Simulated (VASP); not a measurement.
Computed with MS2 meta-GGA, VASP's PBE PAW potentials (set 64) (plane waves; VASP 6.6.1).

The input files of a VASP run:

File KPOINTS:
```
Regular mesh
0
gamma
  14 14 14
```

File POSCAR:
```
VN
1
    0.0000000000     2.0513081980     2.0513081980
    2.0513081980     0.0000000000     2.0513081980
    2.0513081980     2.0513081980     0.0000000000
V N
1 1
Direct
  0.0000000000   0.0000000000   0.0000000000
  0.5000000000   0.5000000000   0.5000000000
```

### INCAR
```
! general
SYSTEM  = VN
PREC    = Accurate
ENCUT   = 520   ! plane-wave cut-off (eV)
LREAL   = .False.   ! projection in real space or not
LASPH   = .True.

! electronic loop
EDIFF   = 1E-6
NELM    = 100   ! most electronic steps
ALGO    = Normal   ! blocked Davidson
LMAXMIX = 4   ! l cut-off of mixed one-centre charges
LMIXTAU = .True.

! smearing
ISMEAR  = 1
SIGMA   = 0.1   ! width (eV)

! functional
METAGGA = MS2

! ions
IBRION  = 2
NSW     = 60
ISIF    = 3
EDIFFG  = -0.01   ! ionic stop

! output
LWAVE   = .False.
LCHARG  = .False.
```

POTCAR, in this order: V_sv N (PBE.64 set). Program: vasp_std.

The run wrote:

OSZICAR:
```
       N       E                     dE             d eps       ncg     rms          rms(c)
DAV:   1     0.122886646994E+03    0.12289E+03   -0.94866E+03  2704   0.149E+03
DAV:   2    -0.428804250995E+02   -0.16577E+03   -0.16155E+03  2859   0.426E+02
DAV:   3    -0.507702846921E+02   -0.78899E+01   -0.77130E+01  3174   0.908E+01
DAV:   4    -0.509082720287E+02   -0.13799E+00   -0.12527E+00  3079   0.114E+01
DAV:   5    -0.509095328651E+02   -0.12608E-02   -0.12602E-02  3139   0.116E+00    0.373E+01
DAV:   6    -0.282486877009E+02    0.22661E+02   -0.84866E+01  3319   0.116E+02    0.170E+01
DAV:   7    -0.261345514566E+02    0.21141E+01   -0.31811E+01  3172   0.714E+01    0.102E+01
DAV:   8    -0.260526003900E+02    0.81951E-01   -0.23187E+00  2789   0.201E+01    0.558E+00
DAV:   9    -0.258242531637E+02    0.22835E+00   -0.30043E-01  2754   0.897E+00    0.191E+00
DAV:  10    -0.258338953091E+02   -0.96421E-02   -0.30782E-02  2714   0.250E+00    0.277E-01
DAV:  11    -0.258276605616E+02    0.62347E-02   -0.80283E-03  2829   0.114E+00    0.160E-01
DAV:  12    -0.258218677278E+02    0.57928E-02   -0.92928E-03  2704   0.138E+00    0.373E-01
DAV:  13    -0.258279352455E+02   -0.60675E-02   -0.43053E-03  2714   0.927E-01    0.478E-02
DAV:  14    -0.258280840853E+02   -0.14884E-03   -0.40816E-04  2899   0.204E-01    0.508E-02
DAV:  15    -0.258280950470E+02   -0.10962E-04   -0.47667E-05  2704   0.991E-02    0.473E-02
DAV:  16    -0.258280783950E+02    0.16652E-04   -0.60840E-06  2719   0.307E-02    0.312E-02
DAV:  17    -0.258280602174E+02    0.18178E-04   -0.24881E-05  2709   0.629E-02    0.285E-03
DAV:  18    -0.258280627804E+02   -0.25629E-05   -0.95888E-07  1452   0.143E-02    0.125E-03
DAV:  19    -0.258280619692E+02    0.81117E-06   -0.13509E-07  1352   0.435E-03
   1 F= -.25828062E+02 E0= -.25827977E+02  d E =-.258281E+02
```

### OUTCAR
```
------------------------ aborting loop because EDIFF is reached ----------------------------------------
  FORCE on cell =-STRESS in cart. coord.  units (eV):
  Direction    XX          YY          ZZ          XY          YZ          ZX
  --------------------------------------------------------------------------------------
  Total       -0.0122445     -0.0122445     -0.0122445      0.0000000      0.0000000      0.0000000
  in kB       -1.1363931     -1.1363931     -1.1363931      0.0000000      0.0000000      0.0000000
  external PRESSURE =      -1.1363931 kB  Pullay stress =       0.0000000 kB
  volume of cell :       17.26
      direct lattice vectors                 reciprocal lattice vectors
     0.000000000  2.051308198  2.051308198    -0.243746893  0.243746893  0.243746893
     2.051308198  0.000000000  2.051308198     0.243746893 -0.243746893  0.243746893
     2.051308198  2.051308198  0.000000000     0.243746893  0.243746893 -0.243746893
 POSITION                                       TOTAL-FORCE (eV/Angst)
 -----------------------------------------------------------------------------------
      0.00000      0.00000      0.00000         0.000000      0.000000      0.000000
      2.05131      2.05131      2.05131         0.000000      0.000000     -0.000000
 -----------------------------------------------------------------------------------
    total drift:                                0.000000     -0.000000     -0.000000
  FREE ENERGIE OF THE ION-ELECTRON SYSTEM (eV)
  ---------------------------------------------------
  free  energy   TOTEN  =       -25.8280619692 eV

  energy  without entropy=      -25.8278081320  energy(sigma->0) =      -25.82797736

 reached required accuracy - stopping structural energy minimisation
```
(Selected blocks of OUTCAR.)

The compound is VN in the rock salt structure, which distorts at low temperature. It was relaxed first. The start is the result of an earlier pass. The run is not spin-polarised, so no magnetic state was tried. VASP warned that the highest band is occupied, so more bands are needed.
